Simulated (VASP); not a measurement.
TeWSe, 3 atoms in the cell. The cell holds a slab with vacuum, 3 atoms: a = 3.755 Å, b = 3.755 Å, c = 32.000 Å, α = 90.00°, β = 90.00°, γ = 120.00°. The cell was built by a generator and needn't be a form met in nature.

- Program: VASP 6.6.1
- Task: single point
- Functional: PBE
- Dispersion: D3(BJ)
- Potentials or basis: VASP PAW PBE potentials, release 64 (W_sv, Se, Te)
- Cutoff: 520 eV
- k mesh: 6 × 6 × 1
- Occupations: gaussian, width 0.1 eV
- Spin: no spin polarisation
- Dipole correction: yes
- Further INCAR settings: ALGO = Fast; EDIFF = 1e-06; NBANDS = 20

Potentials or basis: VASP PAW PBE potentials, release 64 (W_sv, Se, Te).

Run with:

```sh
$ cat potpaw_PBE.64/W_sv/POTCAR potpaw_PBE.64/Se/POTCAR potpaw_PBE.64/Te/POTCAR > POTCAR
$ mpirun -np 1 vasp_std > vasp.out
```

Hardware: 1 thread of Intel(R) Xeon(R) Platinum 8488C (Sapphire Rapids) (shared host).

**Question.** Estimate the wall time of this run.

**Answer.** Wall time 110 s on 1 thread of Intel(R) Xeon(R) Platinum 8488C (Sapphire Rapids), with other jobs on the host, peak memory 0.47 GiB. Counts: scf iterations 23, k points 7.
